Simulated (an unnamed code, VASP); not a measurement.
# One calculation of Nb2NF2, two programs

Contents of INCAR:

```
PREC     = Accurate       # precision mode
ENCUT    = 520            # plane-wave cutoff, eV
EDIFF    = 1E-6           # SCF threshold, eV
ISMEAR   = 0              # smearing method
SIGMA    = 0.1            # smearing width, eV
LREAL    = F              # projectors in reciprocal space
LASPH    = T              # aspherical terms in the spheres
NELM     = 60             # most SCF steps
ALGO     = Fast           # electronic algorithm
ISIF     = 2              # what is computed and relaxed
LWAVE    = F              # write WAVECAR
LCHARG   = T              # write CHGCAR
LDIPOL   = T            
IDIPOL   = 3            
DIPOL    = 0.5 0.5 0.500
GGA      = PE             # functional
IVDW     = 12             # dispersion correction
LELF     = T              # ELF
LVHAR    = T            
LVACPOTAV= T            
NBANDS   = 30             # bands
```

The input KPOINTS:

```
regular mesh
0
Gamma
  12 12 1
```

The input POSCAR:

```
Nb2NF2
1.0
    2.9910000000      0.0000000000      0.0000000000
   -1.4955000000      2.5902819827      0.0000000000
    0.0000000000      0.0000000000     34.0000000000
Nb N F
2 1 2
Direct
    0.3333333333      0.6666666667      0.5278650533
    0.6666666667      0.3333333333      0.4721349467
    0.0000000000      0.0000000000      0.5000000000
    0.6666666667      0.3333333333      0.5640735294
    0.3333333333      0.6666666667      0.4359264706
```

Input for the unnamed code:

```yaml
crystal:
  lattice:
    - [2.991, 0.0, 0.0]
    - [-1.4955, 2.5902819827, 0.0]
    - [0.0, 0.0, 34.0]
  atoms:
    - { symbol: Nb, position: [0.3333333333, 0.6666666667, 0.5278650533] }
    - { symbol: Nb, position: [0.6666666667, 0.3333333333, 0.4721349467] }
    - { symbol: "N", position: [0.0, 0.0, 0.5] }
    - { symbol: F, position: [0.6666666667, 0.3333333333, 0.5640735294] }
    - { symbol: F, position: [0.3333333333, 0.6666666667, 0.4359264706] }
  periodic: [true, true, false]
basis:
  ecutwfc: 420
kpoints:
  mp_grid: { grid: [12, 12, 1] }
hamiltonian:
  xc: pbe
  dispersion: d3bj
scf:
  occupations: { method: gaussian, width: 0.1 }
output:
  forces: true
  stress: true
  eigenvalues: true
```

Alike in both runs: task single point; functional PBE; dispersion D3(BJ); k mesh 12 × 12 × 1; occupations gaussian, width 0.1 eV; no spin polarisation.

|  | VASP | unnamed code |
| --- | --- | --- |
| version | VASP 6.6.1 | unnamed code |
| potentials or method | VASP PAW PBE potentials, release 64 (Nb_sv, N, F) | scalar-relativistic, plane waves, PAW |
| plane-wave cutoff (eV) | 520 | 420 |
| valence electrons in the cell | 45 | 45 |

The unnamed code gave:

```
gap on the k mesh at the Fermi level (eV)  : none
rms of the force components (eV/Å)         : 1.963
work function, face that differs most (eV) : 2.69
```

Problem. Which values does VASP return?

Solution. gap on the k mesh at the Fermi level (eV): none; rms of the force components (eV/Å): 1.953; work function, face that differs most (eV): 2.73.

Atom by atom the forces differ by 0.011 eV/Å (rms over components). A gap of «none» marks a metal or a gap that the smearing closes.

Caveats: an odd number of electrons without spin polarisation forces a metal; a magnetic or distorted state may lie lower.

Run times:

- unnamed code: 11 s of wall time on 1 thread of an Intel Xeon Platinum 8259CL (Skylake/Cascade Lake), started by `dft run input.yaml --threads 1 --pin off --max-ram 3072MiB --backend cpu --events-out ev --progress --plain --runs-dir out`.

Each run was timed once on a shared host, so it is rough. A run may also have computed things that aren't shown. The unnamed code was a development build.
